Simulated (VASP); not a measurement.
Computed with LDA (Ceperley-Alder, Perdew-Zunger), VASP's LDA PAW potentials (set 64) (plane waves; VASP).

A VASP calculation is set up with these files.

**INCAR**
```
# general
SYSTEM   = BAs
PREC     = Accurate
ENCUT    = 520
LREAL    = F
LASPH    = T

# electronic loop
EDIFF    = 1E-8
NELM     = 100
ALGO     = Normal
LMAXMIX  = 4

# smearing
ISMEAR   = 0
SIGMA    = 0.01

# output
LWAVE    = F
LCHARG   = F

# other
LEPSILON = T
```

**POSCAR**
```
BAs
1
    0.0000000000     2.4023762167     2.4023762167
    2.4023762167     0.0000000000     2.4023762167
    2.4023762167     2.4023762167     0.0000000000
B As
1 1
Direct
  0.0000000000   0.0000000000   0.0000000000
  0.2500000000   0.2500000000   0.2500000000
```

### KPOINTS
```
kpoints
0
Gamma
 9 9 9
0 0 0
```

POTCAR, in this order: B As (LDA.64 set). Program: vasp_std.

Task: What will the output report for the number of irreducible k-points (NKPTS), largest plane-wave count, number of space-group operations, FFT grid (NGX, NGY, NGZ)?

Result: 
| Property | Result |
|---|---|
| number of irreducible k-points (NKPTS) | 35 |
| largest plane-wave count | 759 |
| number of space-group operations | 24 |
| FFT grid (NGX, NGY, NGZ) | 28 × 28 × 28 |

The compound is BAs in the zinc blende structure. This cell is one point of a volume scan, at 1.04 of the reference volume.
